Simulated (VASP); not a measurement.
# KCrO3 (Pm-3m) in VASP: single point with r2SCAN

Aim: the single point of KCrO3 with r2SCAN.

Program: VASP 6.6.1. These are calculated values, not measurements. Logs are shortened: lines on timing, memory, paths and dates and some standing lists are left out, and cuts for length are marked.

## 1. The cell of the first run

Symmetry: Pm-3m, No. 221, cubic system. Conventional cell: a = 3.747 Å, b = 3.747 Å, c = 3.747 Å, α = 90.00°, β = 90.00°, γ = 90.00°. Cr (site symmetry m-3m) has 6 O at 1.87 Å within 2.5 Å. O (site symmetry 4/mmm) has 2 Cr at 1.87 Å within 2.5 Å. Within 3.5 Å of K (site symmetry m-3m) lie 12 O at 2.65 Å and 8 Cr at 3.24 Å.

## 2. Single point, r2SCAN, collinear spin, ferromagnetic start

File POSCAR:

```
KCrO3
1.0
    3.7467320700      0.0000000000      0.0000000000
    0.0000000000      3.7467320700      0.0000000000
    0.0000000000      0.0000000000      3.7467320700
Cr O K
1 3 1
Direct
    0.0000000000      0.0000000000      0.0000000000
    0.5000000000      0.0000000000      0.0000000000
    0.0000000000      0.5000000000      0.0000000000
    0.0000000000      0.0000000000      0.5000000000
    0.5000000000      0.5000000000      0.5000000000
```

File INCAR.step1:

```
SYSTEM = KCrO3
ALGO = Normal
EDIFF = 1E-4
ENCUT = 520
GGA = PE
ISMEAR = -1
ISPIN = 2
LASPH = .TRUE.
LCHARG = .FALSE.
LMAXMIX = 4
LREAL = .FALSE.
LWAVE = .TRUE.
MAGMOM = 1 0 0 0 0
NBANDS = 32
NELM = 150
PREC = Accurate
SIGMA = 0.1
```

File INCAR.step2:

```
SYSTEM = KCrO3
ALGO = Normal
EDIFF = 1E-6
ENCUT = 520
ISIF = 2
ISMEAR = -1
ISPIN = 2
ISTART = 1
LASPH = .TRUE.
LCHARG = .FALSE.
LMAXMIX = 4
LMIXTAU = .TRUE.
LORBIT = 11
LREAL = .FALSE.
LWAVE = .FALSE.
MAGMOM = 1 0 0 0 0
METAGGA = R2SCAN
NBANDS = 32
NELM = 150
PREC = Accurate
SIGMA = 0.1
```

File KPOINTS:

```
k-points
0
G
  6 6 6
  0 0 0
```

Potentials or basis: VASP PAW PBE potentials, release 64 (Cr_pv, O, K_sv).

Command:

```sh
cat potpaw_PBE.64/Cr_pv/POTCAR potpaw_PBE.64/O/POTCAR potpaw_PBE.64/K_sv/POTCAR > POTCAR
cp INCAR.step1 INCAR
mpirun -np 1 vasp_std > vasp.out
cp INCAR.step2 INCAR
mpirun -np 1 vasp_std > vasp.out
```

OUTCAR:

```text
SYSTEM = KCrO3
   EDIFF = 1E-6
   ENCUT = 520
   ISIF = 2
   ISMEAR = -1
   ISPIN = 2
   ISTART = 1
   LASPH = .TRUE.
   LORBIT = 11
   LREAL = .FALSE.
   METAGGA = R2SCAN
   NELM = 150
   PREC = Accurate

 ion  position               nearest neighbor table
   1  0.000  0.000  0.000-   2 1.87   3 1.87   4 1.87   4 1.87   3 1.87   2 1.87   5 3.24   5 3.24
                             5 3.24   5 3.24   5 3.24   5 3.24   5 3.24   5 3.24
   2  0.500  0.000  0.000-   1 1.87   1 1.87   5 2.65   5 2.65   5 2.65   5 2.65
   3  0.000  0.500  0.000-   1 1.87   1 1.87   5 2.65   5 2.65   5 2.65   5 2.65
   4  0.000  0.000  0.500-   1 1.87   1 1.87   5 2.65   5 2.65   5 2.65   5 2.65
   5  0.500  0.500  0.500-   2 2.65   3 2.65   4 2.65   2 2.65   3 2.65   2 2.65   4 2.65   2 2.65
                             3 2.65   4 2.65   3 2.65   4 2.65   1 3.24   1 3.24   1 3.24   1 3.24

  LATTYP: Found a simple cubic cell.
 ALAT       =     3.7467320700

  Lattice vectors:

 A1 = (   3.7467320700,   0.0000000000,   0.0000000000)
 A2 = (   0.0000000000,   3.7467320700,   0.0000000000)
 A3 = (   0.0000000000,   0.0000000000,   3.7467320700)

Analysis of symmetry for initial positions (statically):
=====================================================================
 Subroutine PRICEL returns:
 Original cell was already a primitive cell.

 Routine SETGRP: Setting up the symmetry group for a
 simple cubic supercell.

 Subroutine GETGRP returns: Found 48 space group operations
 (whereof 48 operations were pure point group operations)
 out of a pool of 48 trial point group operations.

The static configuration has the point symmetry O_h .

Analysis of symmetry for dynamics (positions and initial velocities):
=====================================================================
 Subroutine PRICEL returns:
 Original cell was already a primitive cell.

 Routine SETGRP: Setting up the symmetry group for a
 simple cubic supercell.

 Subroutine GETGRP returns: Found 48 space group operations
 (whereof 48 operations were pure point group operations)
 out of a pool of 48 trial point group operations.

The dynamic configuration has the point symmetry O_h .

Analysis of structural, dynamic, and magnetic symmetry:
=====================================================================
 Subroutine PRICEL returns:
 Original cell was already a primitive cell.

 Routine SETGRP: Setting up the symmetry group for a
 simple cubic supercell.

 Subroutine GETGRP returns: Found 48 space group operations
 (whereof 48 operations were pure point group operations)
 out of a pool of 48 trial point group operations.

The overall configuration has the point symmetry O_h .

 Subroutine INISYM returns: Found 48 space group operations
 (whereof 48 operations are pure point group operations),
 and found     1 'primitive' translations

----------------------------------------------------------------------------------------

                                     Primitive cell

  volume of cell :      52.5966

  direct lattice vectors                    reciprocal lattice vectors
     3.746732070  0.000000000  0.000000000     0.266899255  0.000000000  0.000000000
     0.000000000  3.746732070  0.000000000     0.000000000  0.266899255  0.000000000
     0.000000000  0.000000000  3.746732070     0.000000000  0.000000000  0.266899255

  length of vectors
     3.746732070  3.746732070  3.746732070     0.266899255  0.266899255  0.266899255

  position of ions in fractional coordinates (direct lattice)
     0.000000000  0.000000000  0.000000000
     0.500000000  0.000000000  0.000000000
     0.000000000  0.500000000  0.000000000
     0.000000000  0.000000000  0.500000000
     0.500000000  0.500000000  0.500000000

  ion indices of the primitive-cell ions
   primitive index   ion index
                 1           1
                 2           2
                 3           3
                 4           4
                 5           5

[... 25 lines left out ...]

 Following reciprocal coordinates:
            Coordinates               Weight
  0.000000  0.000000  0.000000      1.000000
  0.166667  0.000000  0.000000      6.000000
  0.333333  0.000000  0.000000      6.000000
  0.500000  0.000000  0.000000      3.000000
  0.166667  0.166667  0.000000     12.000000
  0.333333  0.166667  0.000000     24.000000
[... 12 lines left out ...]
  0.500000  0.500000  0.333333      6.000000
  0.500000  0.500000  0.500000      1.000000
   k-points           NKPTS =     20   k-points in BZ     NKDIM =     20   number of bands    NBANDS=     32
   number of dos      NEDOS =    301   number of ions     NIONS =      5
   total plane-waves  NPLWV =  21952
   dimension x,y,z NGX =    28 NGY =   28 NGZ =   28
   dimension x,y,z NGXF=    56 NGYF=   56 NGZF=   56
   ions per type =               1   3   1
   NGX,Y,Z   is equivalent  to a cutoff of  12.42, 12.42, 12.42 a.u.
   NGXF,Y,Z  is equivalent  to a cutoff of  24.85, 24.85, 24.85 a.u.
 SYSTEM =  KCrO3
   PREC   = accura    normal or accurate (medium, high low for compatibility)
   ISTART =      1    job   : 0-new  1-cont  2-samecut
   ICHARG =      0    charge: 1-file 2-atom 10-const
   ISPIN  =      2    spin polarized calculation?
   LNONCOLLINEAR =      F non collinear calculations
   LSORBIT =      F    spin-orbit coupling
   LASPH  =      T    aspherical Exc in radial PAW
   ENCUT  =  520.0 eV  38.22 Ry    6.18 a.u.   6.97  6.97  6.97*2*pi/ulx,y,z
   NELM   =    150;   NELMIN=  2; NELMDL=  0     # of ELM steps
   EDIFF  = 0.1E-05   stopping-criterion for ELM
   LREAL  =      F    real-space projection
   EDIFFG = 0.1E-04   stopping-criterion for IOM
   NSW    =      0    number of steps for IOM
   IBRION =     -1    ionic relax: 0-MD 1-quasi-New 2-CG
   NFREE  =      0    steps in history (QN), initial steepest desc. (CG)
   ISIF   =      2    stress and relaxation
   ISYM   =      2    0-nonsym 1-usesym 2-fastsym
   POTIM  = 0.5000    time-step for ionic-motion
   TEBEG  =    0.0;   TEEND  =   0.0 temperature during run
   PSTRESS=    0.0 pullay stress
   NELECT =      39.0000    total number of electrons
   NUPDOWN=      -1.0000    fix difference up-down
   EMIN   =  10.00;   EMAX   =-10.00  energy-range for DOS
   EFERMI =   0.00;   METHOD = LEGACY
   ISMEAR =    -1;   SIGMA  =   0.10  broadening in eV -4-tet -1-fermi 0-gaus
   EFERMI_NEDOS =   21; number of points for ismear=-14 and -15
   IALGO  =     38    algorithm
   IMIX   =      4    mixing-type and parameters
     AMIX     =   0.40;   BMIX     =  1.00
     AMIX_MAG =   1.60;   BMIX_MAG =  1.00
  volume/ion in A,a.u.               =      10.52        70.99
  Fermi-wavevector in a.u.,A,eV,Ry     =   1.481757  2.800115 29.873014  2.195605
  Thomas-Fermi vector in A             =   2.595628
   LORBIT       =     11    0 simple, 1 ext, 2 COOP (PROOUT), +10 PAW based schemes
   METAGGA = R2SCAN    functional components
   LHFCALC =     F    Hartree Fock is set to
   AEXX    =    0.0000 exact exchange contribution
   IVDW    =     0    specifies the selected vdW correction
   LEPSILON=     F    determine dielectric tensor
   LRPA    =     F    only Hartree local field effects (RPA)
 spin polarized calculation
  energy-cutoff  :      520.00
  volume of cell :       52.60
 maximum number of plane-waves:      1452
 NGX is ok and might be reduce to    28
   NGX = 13   NGY = 13   NGZ = 13

 number of electron      38.9999984 magnetization      -0.0000587

 number of electron      38.9999984 magnetization       0.0000478

 Free energy of the ion-electron system (eV)
  ---------------------------------------------------
  ext. energy  EPLUGINS =         0.00000000
  ---------------------------------------------------
  free energy    TOTEN  =       -47.97098033 eV

  energy without entropy =      -47.90291157  energy(sigma->0) =      -47.93694595

 E-fermi :   3.5498     XC(G=0): -12.2917

 val. band max:        3.5037411034   @ k =   0.1667   0.1667   0.1667
 cond. band min:       3.5786539936   @ k =   0.1667   0.1667   0.0000
 fundamental gap:      0.0749128902
 Fermi energy:         3.5498249654

 spin component 1

 k-point     1 :       0.0000    0.0000    0.0000
  band No.  band energies     occupation
      1     -42.7819      1.00000
      2     -42.7819      1.00000
      3     -42.7819      1.00000
      4     -25.1890      1.00000
      5     -16.2845      1.00000
      6     -15.0146      1.00000
[... 669 lines left out ...]
     30      16.7449      0.00000
     31      17.0489      0.00000
 Fermi energy:         3.5498249654

 spin component 2

 k-point     1 :       0.0000    0.0000    0.0000
  band No.  band energies     occupation
      1     -42.7818      1.00000
      2     -42.7818      1.00000
      3     -42.7818      1.00000
      4     -25.1890      1.00000
      5     -16.2845      1.00000
      6     -15.0146      1.00000
[... 669 lines left out ...]
     30      16.7449      0.00000
     31      17.0489      0.00000
 [bands above 31 left out]

------------------------ aborting loop because EDIFF is reached ----------------------------------------

  FORCE on cell =-STRESS in cart. coord.  units (eV):
  Direction    XX          YY          ZZ          XY          YZ          ZX
  --------------------------------------------------------------------------------------
  -------------------------------------------------------------------------------------
  Total       -0.1859113     -0.1859113     -0.1859113     -0.0000000      0.0000000     -0.0000000
  in kB       -5.6631536     -5.6631536     -5.6631536     -0.0000000      0.0000000     -0.0000000
  external PRESSURE =      -5.6631536 kB  Pullay stress =       0.0000000 kB

 VOLUME and BASIS-vectors are now :
 -----------------------------------------------------------------------------
  energy-cutoff  :      520.00
  volume of cell :       52.60
      direct lattice vectors                 reciprocal lattice vectors
     3.746732070  0.000000000  0.000000000     0.266899255  0.000000000  0.000000000
     0.000000000  3.746732070  0.000000000     0.000000000  0.266899255  0.000000000
     0.000000000  0.000000000  3.746732070     0.000000000  0.000000000  0.266899255

 POSITION                                       TOTAL-FORCE (eV/Angst)
 -----------------------------------------------------------------------------------
      0.00000      0.00000      0.00000         0.000000      0.000000      0.000000
      1.87337      0.00000      0.00000         0.000000      0.000000      0.000000
      0.00000      1.87337      0.00000         0.000000      0.000000      0.000000
      0.00000      0.00000      1.87337         0.000000      0.000000      0.000000
      1.87337      1.87337      1.87337         0.000000      0.000000      0.000000
 -----------------------------------------------------------------------------------
    total drift:                                0.000000      0.000000     -0.000000

  FREE ENERGIE OF THE ION-ELECTRON SYSTEM (eV)
  ---------------------------------------------------
  free  energy   TOTEN  =       -47.9709803328 eV

  energy  without entropy=      -47.9029115682  energy(sigma->0) =      -47.93694595

 total charge

# of ion       s       p       d       tot
------------------------------------------
    1        0.636   6.505   3.965  11.106
    2        1.580   3.449   0.000   5.029
    3        1.580   3.449   0.000   5.029
    4        1.580   3.449   0.000   5.029
    5        1.968   5.720   0.063   7.751
--------------------------------------------------
tot          7.345  22.573   4.028  33.945

 magnetization (x)

# of ion       s       p       d       tot
------------------------------------------
    1        0.000   0.000   0.000   0.000
    2        0.000   0.000   0.000   0.000
    3        0.000   0.000   0.000   0.000
    4        0.000   0.000   0.000   0.000
    5        0.000  -0.000   0.000   0.000
--------------------------------------------------
tot          0.000   0.000   0.000   0.000
```

It took 11 min on 1 thread of Oxide Virtual Turin-like, shared host; peak memory 0.19 GiB.

Results:

| Quantity | Value |
| --- | --- |
| Free energy | -47.9710 eV |
| Pressure | -0.6 GPa |
| Net moment | 0.00 μB per cell |
| Valence electrons inside the program's atomic spheres | Cr 11.11; O 5.03; K 7.75 |

Caveat: the moments typed at the start vanished in this run; the PAW data sets were made with another functional, which shifts forces and pressure a little; semilocal functionals often make such compounds metallic where correlation or magnetic order opens a gap, which also shifts bond lengths. With open d or f shells a metallic result of r2SCAN can be an artefact of self-interaction; +U or a hybrid may open a gap.
